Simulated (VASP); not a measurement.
An input for the unnamed code (written as the equivalent of a VASP run, and not itself run):

Unnamed-code input:
```yaml
crystal:
  lattice:
    - [0.0000000, 2.8710669, 2.8710669]
    - [2.8710669, 0.0000000, 2.8710669]
    - [2.8710669, 2.8710669, 0.0000000]
  atoms:
    - { symbol: Sn, position: [0.0000000, 0.0000000, 0.0000000] }
    - { symbol: Sn, position: [0.2500000, 0.2500000, 0.2500000] }
kpoints:
  mp_grid: { grid: [11, 11, 11] }
hamiltonian:
  xc: r2scan
  pseudopotentials: { kind: paw }
scf:
  occupations: { method: methfessel_paxton, width: 0.1 }
  max_iter: 100
relax:
  max_steps: 40
  f_tol: 0.02
  cell: { p_target: 45 }
output: { forces: true, stress: true, eigenvalues: true }
```

### Question
Write the VASP files for the same calculation (r2SCAN).

### Answer
One answer among several that fit: 
**KPOINTS**
```
Regular mesh
0
Gamma
 11 11 11
0 0 0
```

File POSCAR:
```
Sn
1
   -0.0000000000     2.8710668646     2.8710668646
    2.8710668646     0.0000000000     2.8710668646
    2.8710668646     2.8710668646     0.0000000000
Sn
2
Direct
  0.0000000000   0.0000000000   0.0000000000
  0.2500000000   0.2500000000   0.2500000000
```

### INCAR
```
SYSTEM  =  Sn
PREC  =  Accurate; ENCUT  =  500; LREAL  =  .False.
LASPH  =  .True.
EDIFF  =  1E-6; NELM  =  100; ALGO  =  Normal
LMAXMIX  =  4; LMIXTAU  =  .True.
ISMEAR  =  1; SIGMA  =  0.1
METAGGA  =  R2SCAN
IBRION  =  2; NSW  =  40; ISIF  =  3
EDIFFG  =  -0.02; PSTRESS  =  450
LWAVE  =  .False.; LCHARG  =  .False.
```

POTCAR, in this order: Sn_d (PBE.64 set). Program: vasp_std.

Limits of the translation: each code has its own PAW files, so the cut-off isn't converted (ENCUT is set for VASP's; basis.ecutwfc is left out, and the unnamed code then takes the one that its files recommend); the unnamed code stops its SCF on the density residual and VASP on the energy change (EDIFF).

The compound is Sn in the diamond structure, grey tin, stable below 13 °C at ambient pressure only. It was relaxed first under an external pressure of 45 GPa, where this structure is hypothetical: real tin takes denser phases.
